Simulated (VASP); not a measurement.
# HC16 (a cell with a defect) in VASP: molecular dynamics with PBE

Aim: the molecular dynamics of HC16 (a cell with a defect) with PBE.

Program: VASP 6.6.1. These are calculated values, not measurements. Logs are shortened: lines on timing, memory, paths and dates and some standing lists are left out, and cuts for length are marked.

## (1) The cell of the first run

The cell holds a defect, 17 atoms: a = 5.049 Å, b = 5.049 Å, c = 5.049 Å, α = 60.00°, β = 60.00°, γ = 60.00°.

## (2) Molecular dynamics, PBE, collinear spin, zero start

INCAR

```
  ALGO = Normal
  EDIFF = 1E-5
  ENCUT = 520
  GGA = PE
  IBRION = 0
  ISIF = 2
  ISMEAR = -1
  ISPIN = 2
  ISYM = 0
  LANGEVIN_GAMMA = 50 50
  LASPH = True
  LCHARG = True
  LORBIT = 11
  LREAL = Auto
  LWAVE = False
  MAGMOM = 0 0 0 0 0 0 0 0 0 0 0 0 0 0 0 0 0
  MDALGO = 3
  NELM = 150
  NELMIN = 4
  NSW = 40
  POTIM = 0.5
  PREC = Accurate
  RANDOM_SEED = 633758 0 0
  SIGMA = 0.05
  TEBEG = 1200.0
  TEEND = 1200.0
```

KPOINTS

```
k-points
0
Gamma
  3 3 3
```

POSCAR

```
HC16
1.0
    0.0000000000      3.5700000000      3.5700000000
    3.5700000000      0.0000000000      3.5700000000
    3.5700000000      3.5700000000      0.0000000000
C H
16 1
Direct
    0.0004090500     -0.0005528600      0.0005819800
    0.1254791200      0.1245129100      0.1256511700
    0.0004272700     -0.0005365700      0.5007984200
    0.1285038100      0.1275340200      0.6226227400
    0.0004167000      0.4996910300      0.0005896900
    0.1285086200      0.6214810800      0.1286792200
    0.0017053200      0.4991059400      0.5002418900
    0.1284985200      0.6214984000      0.6226319300
    0.5006199700     -0.0005347600      0.0006019900
    0.6224525000      0.1275322300      0.1286727500
    0.5000730700      0.0007382500      0.5002417000
    0.6224697600      0.1275222600      0.6226432400
    0.5000732500      0.4991057800      0.0018743200
    0.6224616700      0.6215015200      0.1286674600
    0.5000729100      0.4991057500      0.5002415600
    0.6254774500      0.6245155500      0.6256470600
    0.8755961200      0.8744610900      0.8757415900
```

Potentials or basis: VASP PAW PBE potentials, release 64 (C, H).

On the command line:

```sh
cat potpaw_PBE.64/C/POTCAR potpaw_PBE.64/H/POTCAR > POTCAR
mpirun -np 1 vasp_std > vasp.out
```

OUTCAR:

```text
EDIFF = 1E-5
   ENCUT = 520
   GGA = PE
   IBRION = 0
   ISIF = 2
   ISMEAR = -1
   ISPIN = 2
   ISYM = 0
   LASPH = True
   LORBIT = 11
   LREAL = Auto
   NELM = 150
   NELMIN = 4
   NSW = 40
   POTIM = 0.5
   PREC = Accurate
   TEBEG = 1200.0

 ion  position               nearest neighbor table
   1  0.000  0.999  0.001-   2 1.55  10 1.56   4 1.56   6 1.56
   2  0.125  0.125  0.126-   9 1.55   3 1.55   5 1.55   1 1.55
   3  0.000  0.999  0.501-   2 1.55  12 1.56   8 1.56   4 1.56
   4  0.129  0.128  0.623-  11 1.53   7 1.53   1 1.56   3 1.56
   5  0.000  0.500  0.001-   2 1.55  14 1.56   8 1.56   6 1.56
   6  0.129  0.621  0.129-   7 1.53  13 1.53   1 1.56   5 1.56
[... 8 lines left out ...]
  15  0.500  0.499  0.500-  14 1.53   8 1.53  12 1.53  16 1.55
  16  0.625  0.625  0.626-  15 1.55  11 1.55  13 1.55   7 1.55
  17  0.876  0.874  0.876-

IMPORTANT INFORMATION: All symmetrisations will be switched off!
NOSYMM: (Re-)initialisation of all symmetry stuff for point group C_1.

----------------------------------------------------------------------------------------

                                     Primitive cell

  volume of cell :      90.9986

  direct lattice vectors                    reciprocal lattice vectors
     0.000000000  3.570000000  3.570000000    -0.140056022  0.140056022  0.140056022
     3.570000000  0.000000000  3.570000000     0.140056022 -0.140056022  0.140056022
     3.570000000  3.570000000  0.000000000     0.140056022  0.140056022 -0.140056022

  length of vectors
     5.048742418  5.048742418  5.048742418     0.242584147  0.242584147  0.242584147

  position of ions in fractional coordinates (direct lattice)
     0.000409050  0.999447140  0.000581980
     0.125479120  0.124512910  0.125651170
     0.000427270  0.999463430  0.500798420
     0.128503810  0.127534020  0.622622740
     0.000416700  0.499691030  0.000589690
     0.128508620  0.621481080  0.128679220
[... 9 lines left out ...]
     0.625477450  0.624515550  0.625647060
     0.875596120  0.874461090  0.875741590

  ion indices of the primitive-cell ions
   primitive index   ion index
                 1           1
                 2           2
                 3           3
                 4           4
                 5           5
                 6           6
[... 9 lines left out ...]
                16          16
                17          17

----------------------------------------------------------------------------------------

 KPOINTS: k-points

Automatic generation of k-mesh.
 Grid dimensions read from file:
 generate k-points for:    3    3    3

 Generating k-lattice:

  Cartesian coordinates                     Fractional coordinates (reciprocal lattice)
    -0.046685341  0.046685341  0.046685341     0.333333333  0.000000000  0.000000000
     0.046685341 -0.046685341  0.046685341     0.000000000  0.333333333  0.000000000
     0.046685341  0.046685341 -0.046685341     0.000000000  0.000000000  0.333333333

  Length of vectors
     0.080861382  0.080861382  0.080861382

  Shift w.r.t. Gamma in fractional coordinates (k-lattice)
     0.000000000  0.000000000  0.000000000

 Subroutine IBZKPT returns following result:
 ===========================================

 Found     14 irreducible k-points:

 Following reciprocal coordinates:
            Coordinates               Weight
  0.000000  0.000000  0.000000      1.000000
  0.333333  0.000000  0.000000      2.000000
  0.000000  0.333333  0.000000      2.000000
  0.000000  0.000000  0.333333      2.000000
  0.333333  0.333333  0.333333      2.000000
  0.333333  0.333333  0.000000      2.000000
  0.000000  0.333333  0.333333      2.000000
  0.333333  0.000000  0.333333      2.000000
 -0.333333  0.333333  0.000000      2.000000
  0.000000 -0.333333  0.333333      2.000000
  0.333333  0.000000 -0.333333      2.000000
  0.333333  0.333333 -0.333333      2.000000
 -0.333333  0.333333 -0.333333      2.000000
  0.333333 -0.333333 -0.333333      2.000000
   k-points           NKPTS =     14   k-points in BZ     NKDIM =     14   number of bands    NBANDS=     41
   number of dos      NEDOS =    301   number of ions     NIONS =     17
   total plane-waves  NPLWV =  64000
   dimension x,y,z NGX =    40 NGY =   40 NGZ =   40
   dimension x,y,z NGXF=    80 NGYF=   80 NGZF=   80
   ions per type =              16   1
   NGX,Y,Z   is equivalent  to a cutoff of  13.17, 13.17, 13.17 a.u.
   NGXF,Y,Z  is equivalent  to a cutoff of  26.34, 26.34, 26.34 a.u.
 SYSTEM =  unknown system
   PREC   = accura    normal or accurate (medium, high low for compatibility)
   ISTART =      0    job   : 0-new  1-cont  2-samecut
   ICHARG =      2    charge: 1-file 2-atom 10-const
   ISPIN  =      2    spin polarized calculation?
   LNONCOLLINEAR =      F non collinear calculations
   LSORBIT =      F    spin-orbit coupling
   LASPH  =      T    aspherical Exc in radial PAW
   ENCUT  =  520.0 eV  38.22 Ry    6.18 a.u.   9.39  9.39  9.39*2*pi/ulx,y,z
   NELM   =    150;   NELMIN=  4; NELMDL= -5     # of ELM steps
   EDIFF  = 0.1E-04   stopping-criterion for ELM
   LREAL  =      T    real-space projection
   EDIFFG = 0.1E-03   stopping-criterion for IOM
   NSW    =     40    number of steps for IOM
   IBRION =      0    ionic relax: 0-MD 1-quasi-New 2-CG
   NFREE  =      0    steps in history (QN), initial steepest desc. (CG)
   ISIF   =      2    stress and relaxation
   ISYM   =      0    0-nonsym 1-usesym 2-fastsym
   POTIM  = 0.5000    time-step for ionic-motion
   TEBEG  = 1200.0;   TEEND  =1200.0 temperature during run
   PSTRESS=    0.0 pullay stress
   NELECT =      65.0000    total number of electrons
   NUPDOWN=      -1.0000    fix difference up-down
   EMIN   =  10.00;   EMAX   =-10.00  energy-range for DOS
   EFERMI =   0.00;   METHOD = LEGACY
   ISMEAR =    -1;   SIGMA  =   0.05  broadening in eV -4-tet -1-fermi 0-gaus
   EFERMI_NEDOS =   21; number of points for ismear=-14 and -15
   IALGO  =     38    algorithm
   IMIX   =      4    mixing-type and parameters
     AMIX     =   0.40;   BMIX     =  1.00
     AMIX_MAG =   1.60;   BMIX_MAG =  1.00
  volume/ion in A,a.u.               =       5.35        36.12
  Fermi-wavevector in a.u.,A,eV,Ry     =   1.463416  2.765455 29.138043  2.141586
  Thomas-Fermi vector in A             =   2.579513
   LORBIT       =     11    0 simple, 1 ext, 2 COOP (PROOUT), +10 PAW based schemes
   GGA     = PE    functional components
   LHFCALC =     F    Hartree Fock is set to
   AEXX    =    0.0000 exact exchange contribution
   IVDW    =     0    specifies the selected vdW correction
   LEPSILON=     F    determine dielectric tensor
   LRPA    =     F    only Hartree local field effects (RPA)
 molecular dynamics for ions
 spin polarized calculation
  energy-cutoff  :      520.00
  volume of cell :       91.00
 maximum number of plane-waves:      2453
 NGX is ok and might be reduce to    40
   NGX = 19   NGY = 19   NGZ = 19

--------------------------------------- Ionic step        1  -------------------------------------------

 number of electron      64.9999996 magnetization       0.0001535

 number of electron      64.9999996 magnetization      -0.0001197

 Free energy of the ion-electron system (eV)
  ---------------------------------------------------
  ext. energy  EPLUGINS =         0.00000000
  ---------------------------------------------------
  free energy    TOTEN  =      -142.77354287 eV

  energy without entropy =     -142.76090543  energy(sigma->0) =     -142.76722415

------------------------ aborting loop because EDIFF is reached ----------------------------------------

  FORCE on cell =-STRESS in cart. coord.  units (eV):
  Direction    XX          YY          ZZ          XY          YZ          ZX
  --------------------------------------------------------------------------------------
  -------------------------------------------------------------------------------------
  Total        7.9817500      7.9587752      7.9777847     -0.0075411      0.0024300     -0.0017934
  in kB      140.5316222    140.1271139    140.4618073     -0.1327728      0.0427841     -0.0315756
  external PRESSURE =     140.3735145 kB  Pullay stress =       0.0000000 kB
[... 160 lines left out ...]
  ENERGY OF THE ELECTRON-ION-THERMOSTAT SYSTEM (eV)
  ---------------------------------------------------
% ion-electron   TOTEN  =      -142.661794  see above
  kinetic energy EKIN   =         2.661823
  kin. lattice  EKIN_LAT=         0.000000  (temperature 1211.33 K)
  nose potential ES     =         0.000000
  nose kinetic   EPS    =         0.000000
  ---------------------------------------------------
  total energy   ETOTAL =      -139.999971 eV

[... ionic steps 4 to 37 ...]

--------------------------------------- Ionic step       38  -------------------------------------------

 number of electron      65.0000000 magnetization       0.0000018

 number of electron      65.0000000 magnetization      -0.0000008

------------------------ aborting loop because EDIFF is reached ----------------------------------------

  FORCE on cell =-STRESS in cart. coord.  units (eV):
  Direction    XX          YY          ZZ          XY          YZ          ZX
  --------------------------------------------------------------------------------------
  -------------------------------------------------------------------------------------
  Total       11.1298867     11.9915205     11.9144745      0.9194796      1.3651515     -0.1705069
  in kB      195.9596620    211.1301199    209.7735992     16.1889251     24.0357011     -3.0020501
  external PRESSURE =     205.6211270 kB  Pullay stress =       0.0000000 kB
[... 111 lines left out ...]
--------------------------------------- Ionic step       40  -------------------------------------------

 number of electron      65.0000000 magnetization       0.0000014

 number of electron      65.0000000 magnetization      -0.0000009

 Free energy of the ion-electron system (eV)
  ---------------------------------------------------
  ext. energy  EPLUGINS =         0.00000000
  ---------------------------------------------------
  free energy    TOTEN  =      -140.91016289 eV

  energy without entropy =     -140.89780949  energy(sigma->0) =     -140.90398619

 E-fermi :  12.7176     XC(G=0): -13.3494

 val. band max:       12.7019444620   @ k =   0.3333   0.3333   0.0000
 cond. band min:      13.0328742737   @ k =   0.0000  -0.3333   0.3333
 fundamental gap:      0.3309298117
 Fermi energy:        12.7176331875

 spin component 1

 k-point     1 :       0.0000    0.0000    0.0000
  band No.  band energies     occupation
      1     -11.9431      1.00000
      2      -6.4843      1.00000
      3      -6.2581      1.00000
      4      -6.1563      1.00000
      5      -5.8264      1.00000
      6      -4.7158      1.00000
[... 605 lines left out ...]
     40      18.0706      0.00000
     41      18.1796      0.00000
 Fermi energy:        12.7176331875

 spin component 2

 k-point     1 :       0.0000    0.0000    0.0000
  band No.  band energies     occupation
      1     -11.9431      1.00000
      2      -6.4843      1.00000
      3      -6.2581      1.00000
      4      -6.1563      1.00000
      5      -5.8264      1.00000
      6      -4.7158      1.00000
[... 655 lines left out ...]
  ENERGY OF THE ELECTRON-ION-THERMOSTAT SYSTEM (eV)
  ---------------------------------------------------
% ion-electron   TOTEN  =      -140.910163  see above
  kinetic energy EKIN   =         1.340141
  kin. lattice  EKIN_LAT=         0.000000  (temperature  609.87 K)
  nose potential ES     =         0.000000
  nose kinetic   EPS    =         0.000000
  ---------------------------------------------------
  total energy   ETOTAL =      -139.570022 eV

 total charge

# of ion       s       p       d       tot
------------------------------------------
    1        0.837   1.757   0.000   2.594
    2        0.858   1.771   0.000   2.629
    3        0.828   1.704   0.000   2.532
    4        0.832   1.725   0.000   2.557
    5        0.831   1.764   0.000   2.595
    6        0.848   1.716   0.000   2.564
[... 9 lines left out ...]
   16        0.840   1.680   0.000   2.520
   17        0.565   0.072   0.000   0.638
--------------------------------------------------
tot         13.991  28.043   0.000  42.034

 magnetization (x)

# of ion       s       p       d       tot
------------------------------------------
    1       -0.000  -0.000   0.000  -0.000
    2        0.000   0.000   0.000   0.000
    3       -0.000  -0.000   0.000  -0.000
    4        0.000   0.000   0.000   0.000
    5        0.000   0.000   0.000   0.000
    6       -0.000  -0.000   0.000  -0.000
[... 9 lines left out ...]
   16        0.000   0.000   0.000   0.000
   17       -0.000  -0.000   0.000  -0.000
--------------------------------------------------
tot         -0.000   0.000   0.000  -0.000
```

Run time: 1.7 h. Hardware: 1 thread of Oxide Virtual Turin-like, shared host; peak memory 0.39 GiB.

What came out:

```
Valence electrons inside the program's atomic spheres : C 2.59, 2.63, 2.53, 2.56, 2.60, 2.49, 2.57, 2.62, 2.66, 2.64, 2.52 (each value once); H 0.64
```

Step by step:
| step | potential energy change (eV) | largest force (eV/Å) | pressure (GPa) | volume (Å³) | temperature (K) |
| --- | --- | --- | --- | --- | --- |
| 1 | 0.0000 | 0.0209 | 14.04 | 91.00 | 1215 |
| 2 | 0.0284 | 0.6487 | 14.02 | 91.00 | 1233 |
| 3 | 0.1117 | 1.3099 | 14.19 | 91.00 | 1211 |
| 4 | 0.2457 | 1.9594 | 14.51 | 91.00 | 1135 |
| 5 | 0.4172 | 2.5399 | 14.94 | 91.00 | 1073 |
| 6 | 0.6283 | 3.1129 | 15.49 | 91.00 | 983 |
| 7 | 0.8467 | 3.6162 | 16.05 | 91.00 | 849 |
| 8 | 1.0628 | 4.0446 | 16.62 | 91.00 | 743 |
| 9 | 1.2624 | 4.3823 | 17.15 | 91.00 | 647 |
| 10 | 1.4496 | 4.6655 | 17.63 | 91.00 | 538 |
| 11 | 1.5979 | 4.8866 | 17.99 | 91.00 | 491 |
| 12 | 1.7182 | 5.0374 | 18.27 | 91.00 | 465 |
| 13 | 1.8313 | 5.0959 | 18.57 | 91.00 | 439 |
| 14 | 1.9342 | 5.1451 | 18.85 | 91.00 | 480 |
| 15 | 2.0039 | 5.0712 | 18.98 | 91.00 | 548 |
| 16 | 2.0391 | 5.1690 | 19.03 | 91.00 | 557 |
| 17 | 2.0654 | 5.2519 | 19.07 | 91.00 | 517 |
| 18 | 2.0565 | 5.2507 | 18.98 | 91.00 | 504 |
| 19 | 2.0326 | 5.1781 | 18.83 | 91.00 | 524 |
| 20 | 1.9836 | 5.0066 | 18.61 | 91.00 | 611 |
| 21 | 1.9076 | 4.7057 | 18.31 | 91.00 | 752 |
| 22 | 1.8345 | 4.4446 | 17.99 | 91.00 | 824 |
| 23 | 1.7767 | 4.2237 | 17.81 | 91.00 | 883 |
| 24 | 1.7214 | 4.0604 | 17.74 | 91.00 | 879 |
| 25 | 1.6946 | 3.9049 | 17.79 | 91.00 | 822 |
| 26 | 1.6917 | 3.7927 | 17.96 | 91.00 | 757 |
| 27 | 1.6998 | 4.1724 | 18.17 | 91.00 | 694 |
| 28 | 1.7344 | 4.4829 | 18.46 | 91.00 | 673 |
| 29 | 1.7892 | 4.7825 | 18.84 | 91.00 | 694 |
| 30 | 1.8362 | 5.0098 | 19.21 | 91.00 | 715 |
| 31 | 1.8931 | 5.2610 | 19.59 | 91.00 | 684 |
| 32 | 1.9321 | 5.4696 | 19.87 | 91.00 | 693 |
| 33 | 1.9586 | 5.7384 | 20.10 | 91.00 | 669 |
| 34 | 1.9737 | 5.9400 | 20.31 | 91.00 | 601 |
| 35 | 1.9801 | 5.9673 | 20.49 | 91.00 | 638 |
| 36 | 1.9626 | 5.8709 | 20.58 | 91.00 | 667 |
| 37 | 1.9433 | 5.7953 | 20.63 | 91.00 | 660 |
| 38 | 1.9234 | 5.6634 | 20.56 | 91.00 | 650 |
| 39 | 1.8888 | 5.3995 | 20.45 | 91.00 | 614 |
| 40 | 1.8634 | 5.0854 | 20.35 | 91.00 | 610 |

Caveat: the k points lie up to 0.51 Å⁻¹ apart.
